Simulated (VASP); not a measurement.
Calculation: PBE GGA, VASP's PBE PAW potentials (set 64) (plane waves; VASP 6.6.1).

VASP input:

**INCAR**
```
SYSTEM = Zr
PREC = Accurate
ENCUT = 500
EDIFF = 1E-6
NELM = 100
ALGO = Normal
LREAL = .FALSE.
LASPH = .TRUE.
ISMEAR = 1
SIGMA = 0.1
GGA = PE
LMAXMIX = 4
LWAVE = .FALSE.
LCHARG = .FALSE.
IBRION = 2
ISIF = 3
NSW = 40
EDIFFG = -0.02
PSTRESS = 300
```

File POSCAR:
```
Zr
1.0
  1.4766087322  -2.5575610913   0.0000000000
  1.4766087322   2.5575610913   0.0000000000
  0.0000000000   0.0000000000   4.9240364486
Zr
2
Direct
  0.3333330000   0.6666670000   0.2500000000
  0.6666670000   0.3333330000   0.7500000000
```

**KPOINTS**
```
Automatic mesh
0
gamma
14 14 8
```

POTCAR, in this order: Zr_sv (PBE.64 set). Program: vasp_std.

**Question.** Predict the energy per atom (σ→0), band gap (on the k-mesh).

**Answer.** 
```
Property                                                     Value
------------------------  ----------------------------------------
energy per atom (σ→0)                               -8.135 eV/atom
band gap (on the k-mesh)  none (metal, semimetal or under 0.01 eV)
```

### OSZICAR
```
...
DAV:   1    -0.162713444289E+02    0.13661E-01   -0.28081E-02  4456   0.182E+00    0.350E-01
DAV:   2    -0.162706610368E+02    0.68339E-03   -0.24861E-03  4576   0.483E-01    0.105E-01
DAV:   3    -0.162704883449E+02    0.17269E-03   -0.90910E-04  5736   0.240E-01    0.619E-02
DAV:   4    -0.162705183315E+02   -0.29987E-04   -0.85225E-05  4648   0.436E-02    0.253E-02
DAV:   5    -0.162705438049E+02   -0.25473E-04   -0.67027E-05  5800   0.479E-02    0.108E-02
DAV:   6    -0.162705451157E+02   -0.13108E-05   -0.24393E-06  3008   0.134E-02    0.319E-03
DAV:   7    -0.162705455725E+02   -0.45677E-06   -0.18926E-07  2032   0.553E-03
   3 F= -.92993937E+01 E0= -.92992885E+01  d E =-.227877E-04
```

The compound is Zr in the hcp structure. This run relaxes it under an external pressure of 30 GPa, where hcp is no longer the stable phase of Zr. F and E0 in the last line of OSZICAR include the pressure–volume term, while the energy per atom leaves it out. Symmetry was kept, so distortions that lower it aren't found.
